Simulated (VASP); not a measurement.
Level of theory: HSE06 screened hybrid, VASP's PBE PAW potentials (set 64) (plane waves; VASP).

VASP input:

File POSCAR:
```
Ba atom
1
   12.0000000000     0.0000000000     0.0000000000
    0.0000000000    12.5000000000     0.0000000000
    0.0000000000     0.0000000000    13.0000000000
Ba
1
Direct
  0.0000000000   0.0000000000   0.0000000000
```

### INCAR
```
ISPIN = 2   # spin-polarised
HFSCREEN = 0.2   # 1/Angstrom
AEXX = 0.25
EDIFF = 1E-6   # SCF stop (eV)
LREAL = .False.
LHFCALC = .True.
ENCUT = 520   # plane-wave cut-off (eV)
NELM = 200   # most electronic steps
SIGMA = 0.01   # width (eV)
ISYM = 0
SYSTEM = Ba atom
PRECFOCK = Fast
ALGO = All
NUPDOWN = 0
LCHARG = .False.
ISMEAR = 0   # Gaussian
GGA = PE   # PBE
MAGMOM = 0
LMAXMIX = 4   # l cut-off of mixed one-centre charges
LWAVE = .False.
PREC = Normal
LASPH = .True.   # aspherical one-centre terms
LORBIT = 10
```

**KPOINTS**
```
Automatic mesh
0
Gamma
1 1 1
0 0 0
```

POTCAR, in this order: Ba_sv (PBE.64 set). Program: vasp_gam. Read from the step before: WAVECAR.

The resulting files:

### OUTCAR
```
 ion  position               nearest neighbor table
   1  0.000  0.000  0.000-
 Subroutine IBZKPT returns following result:
 Found      1 irreducible k-points:

 Following reciprocal coordinates:
            Coordinates               Weight
  0.000000  0.000000  0.000000      1.000000
 Subroutine IBZKPT_HF returns following result:
   k-points           NKPTS =      1   k-points in BZ     NKDIM =      1   number of bands    NBANDS=      9
   number of dos      NEDOS =    301   number of ions     NIONS =      1
   total plane-waves  NPLWV = 392000
   dimension x,y,z NGX =    70 NGY =   70 NGZ =   80
   dimension x,y,z NGXF=   140 NGYF=  140 NGZF=  160
   ions per type =               1
   PREC   = normal    normal or accurate (medium, high low for compatibility)
   ISTART =      1    job   : 0-new  1-cont  2-samecut
   ICHARG =      0    charge: 1-file 2-atom 10-const
   ISPIN  =      2    spin polarized calculation?
   LNONCOLLINEAR =      F non collinear calculations
   LSORBIT =      F    spin-orbit coupling
   INIWAV =      1    electr: 0-lowe 1-rand  2-diag
   ENCUT  =  520.0 eV  38.22 Ry    6.18 a.u.  22.31 23.24 24.17*2*pi/ulx,y,z
   NELM   =    200;   NELMIN=  2; NELMDL=  0     # of ELM steps
   EDIFF  = 0.1E-05   stopping-criterion for ELM
   LREAL  =      F    real-space projection
   NLSPLINE    = F    spline interpolate recip. space projectors
   LMAXMIX     =    4 max onsite mixed and CHGCAR
   VOSKOWN=      0    Vosko Wilk Nusair interpolation
   EDIFFG = 0.1E-04   stopping-criterion for IOM
   NSW    =      0    number of steps for IOM
   NBLOCK =      1;   KBLOCK =      1    inner block; outer block
   IBRION =     -1    ionic relax: 0-MD 1-quasi-New 2-CG
   NFREE  =      0    steps in history (QN), initial steepest desc. (CG)
   ISIF   =      0    stress and relaxation
   ISYM   =      0    0-nonsym 1-usesym 2-fastsym
   TEIN   =    0.0    initial temperature
   TEBEG  =    0.0;   TEEND  =   0.0 temperature during run
   SMASS  =  -3.00    Nose mass-parameter (am)
   PSTRESS=    0.0 pullay stress
   NELECT =      10.0000    total number of electrons
   EFERMI =   0.00;   METHOD = LEGACY
   ISMEAR =     0;   SIGMA  =   0.01  broadening in eV -4-tet -1-fermi 0-gaus
   IALGO  =     58    algorithm
   LDIAG  =      T    sub-space diagonalisation (order eigenvalues)
   IMIX   =      4    mixing-type and parameters
     AMIX     =   0.40;   BMIX     =  1.00
     AMIX_MAG =   1.60;   BMIX_MAG =  1.00
     AMIN     =   0.10
   GGA     = PE    functional components
   VOSKOWN =     0    Vosko Wilk Nusair interpolation
   LHFCALC =     T    Hartree Fock is set to
   NKREDX  =     1    reduce k-point grid by
   AEXX    =    0.2500 exact exchange contribution
   HFSCREEN=    0.2000 screening length (either q_TF or 0.3 A-1)
   HFRCUT  =    0.0000 spherical cutoff for potential kernel
   AGGAX   =    0.7500 GGA exchange part
   ALDAC   =    1.0000 LDA correlation
   AGGAC   =    1.0000 GGA correlation
  energy-cutoff  :      520.00
  volume of cell :     1950.00
      direct lattice vectors                 reciprocal lattice vectors
    12.000000000  0.000000000  0.000000000     0.083333333  0.000000000  0.000000000
     0.000000000 12.500000000  0.000000000     0.000000000  0.080000000  0.000000000
     0.000000000  0.000000000 13.000000000     0.000000000  0.000000000  0.076923077
 k-point     1 :   0.0000 0.0000 0.0000  plane waves:   26244
 maximum number of plane-waves:     26244
```

### OSZICAR
```
       N       E                     dE             d eps       ncg     rms           ort
SDA:   1    -0.558165139616E-01   -0.55817E-01    0.00000E+00     9   0.106E-01   0.000E+00
CGA:   2    -0.595420904076E-01   -0.37256E-02   -0.37242E-02     9   0.686E-02   0.923E-05
CGA:   3    -0.612024859385E-01   -0.16604E-02   -0.16592E-02     9   0.196E-02   0.487E-04
CGA:   4    -0.615704958766E-01   -0.36801E-03   -0.36838E-03     9   0.118E-02   0.124E-04
CGA:   5    -0.619080405554E-01   -0.33754E-03   -0.33744E-03     9   0.749E-03   0.140E-05
CGA:   6    -0.621242946501E-01   -0.21625E-03   -0.21619E-03     9   0.414E-03   0.816E-06
CGA:   7    -0.622166125327E-01   -0.92318E-04   -0.92366E-04     9   0.166E-03   0.846E-05
CGA:   8    -0.622493056799E-01   -0.32693E-04   -0.32832E-04     9   0.451E-04   0.411E-05
CGA:   9    -0.622611047776E-01   -0.11799E-04   -0.11806E-04     9   0.230E-04  -0.237E-06
CGA:  10    -0.622665275562E-01   -0.54228E-05   -0.54262E-05     9   0.106E-04  -0.376E-06
CGA:  11    -0.622689303865E-01   -0.24028E-05   -0.24030E-05     9   0.447E-05  -0.386E-06
CGA:  12    -0.622699277952E-01   -0.99741E-06   -0.99853E-06     9   0.183E-05  -0.423E-06
   1 F= -.62269928E-01 E0= -.62269928E-01  d E =-.105815E-13  mag=     0.0000
```

**OUTCAR**
```
------------------------ aborting loop because EDIFF is reached ----------------------------------------
  volume of cell :     1950.00
      direct lattice vectors                 reciprocal lattice vectors
    12.000000000  0.000000000  0.000000000     0.083333333  0.000000000  0.000000000
     0.000000000 12.500000000  0.000000000     0.000000000  0.080000000  0.000000000
     0.000000000  0.000000000 13.000000000     0.000000000  0.000000000  0.076923077
 POSITION                                       TOTAL-FORCE (eV/Angst)
 -----------------------------------------------------------------------------------
      0.00000      0.00000      0.00000         0.000000     -0.000000     -0.000000
 -----------------------------------------------------------------------------------
    total drift:                                0.000000     -0.000000     -0.000000
  FREE ENERGIE OF THE ION-ELECTRON SYSTEM (eV)
  ---------------------------------------------------
  free  energy   TOTEN  =        -0.0622699278 eV

  energy  without entropy=       -0.0622699278  energy(sigma->0) =       -0.06226993

  exchange ACFDT corr.  =        -0.00000000  see jH, gK, PRB 81, 115126

 total charge

# of ion       s       p       d       tot
------------------------------------------
    1        2.157   5.565   0.000   7.722

 magnetization (x)

# of ion       s       p       d       tot
------------------------------------------
    1       -0.000  -0.000  -0.000  -0.000
```
(Selected blocks of OUTCAR.)

The atom is in its closed-shell 6s² singlet, the ground state of barium.

The cell is a free atom in a box.
